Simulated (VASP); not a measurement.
VASP runs on LaCoO$_{3}$ (space group Pm-3m) share one base input (PBEsol GGA, plane waves, VASP's PBE PAW potentials (set 64)) and change the settings named in each case. The cell is the ideal cubic perovskite with one Co, so the only magnetic order it allows is ferromagnetic. Real LaCoO$_{3}$ is rhombohedral, and at low temperature a non-magnetic (low-spin) insulator. Each run started from 3 μB on Co, and other spin states weren't compared, so the moments needn't be those of the ground state.

**INCAR**
```
ALGO=Normal
EDIFF=1E-6
ENCUT=400
GGA=PS
ISIF=2
ISMEAR=-1
ISPIN=2
LASPH=.TRUE.
LCHARG=.FALSE.
LMAXMIX=6
LORBIT=11
LREAL=.FALSE.
LWAVE=.FALSE.
MAGMOM=0.0 3.0 0.0 0.0 0.0
NELM=100
PREC=Accurate
SIGMA=0.1
SYSTEM=LaCoO3
```

File POSCAR:
```
LaCoO3
1
    3.7458920000     0.0000000000     0.0000000000
    0.0000000000     3.7458920000     0.0000000000
    0.0000000000     0.0000000000     3.7458920000
La Co O
1 1 3
Direct
  0.0000000000   0.0000000000   0.0000000000
  0.5000000000   0.5000000000   0.5000000000
  0.5000000000   0.5000000000   0.0000000000
  0.0000000000   0.5000000000   0.5000000000
  0.5000000000   0.0000000000   0.5000000000
```

### KPOINTS
```
Automatic
0
gamma
  9 9 9
0 0 0
```

POTCAR, in this order: La Co O (PBE.64 set). Program: vasp_std.

```
change                                                                                                                                                                 E(σ→0) (eV/atom)  pressure (GPa)  moment (μB)    −TS (eV)
---------------------------------------------------------------------------------------------------------------------------------------------------------------------  ----------------  --------------  -----------  ----------
base run                                                                                                                                                                        -8.0469            0.24         1.42     -0.1210
GGA removed, POTCAR La Co O (LDA.64 set)                                                                                                                                        -8.5452      (withheld)   (withheld)  (withheld)
GGA_COMPAT = .FALSE., ISPIN removed, LNONCOLLINEAR = .TRUE., LSORBIT = .TRUE., MAGMOM = 0.0 0.0 0.0 0.0 0.0 3.0 0.0 0.0 0.0 0.0 0.0 0.0 0.0 0.0 0.0, program vasp_ncl           -8.1067            0.22            -     -0.1205
KPOINTS 2×2×2 Γ-centred mesh                                                                                                                                                    -8.0015            4.53         2.00     -0.1398
LDAU = .TRUE., LDAUJ = 0 0 0, LDAUL = -1 2 -1, LDAUTYPE = 2, LDAUU = 0 7.0 0                                                                                                    -7.0797      (withheld)   (withheld)  (withheld)
```

Fill in the missing entries.

- GGA removed, POTCAR La Co O (LDA.64 set), pressure (GPa): -6.36
- GGA removed, POTCAR La Co O (LDA.64 set), moment (μB): 1.15
- GGA removed, POTCAR La Co O (LDA.64 set), −TS (eV): -0.1284
- LDAU = .TRUE., LDAUJ = 0 0 0, LDAUL = -1 2 -1, LDAUTYPE = 2, LDAUU = 0 7.0 0, pressure (GPa): 5.68
- LDAU = .TRUE., LDAUJ = 0 0 0, LDAUL = -1 2 -1, LDAUTYPE = 2, LDAUU = 0 7.0 0, moment (μB): 3.85
- LDAU = .TRUE., LDAUJ = 0 0 0, LDAUL = -1 2 -1, LDAUTYPE = 2, LDAUU = 0 7.0 0, −TS (eV): -0.0812

Energies of different potentials or functionals have different zeros.  At 400 eV the pressure can carry a Pulay error.

Left out are runs that ran out of time, are held back, or changed the cell or the kind of run, fixed moments of cells without a moment, rows past the twelfth, gaps on odd meshes, pressures of charged cells and columns that move by less than the noise.

The structure comes from a measured LaCoO3 entry of the Crystallography Open Database, whose conditions weren't checked. The cell was not relaxed at this level, its lattice was scaled by up to 2.5 %.
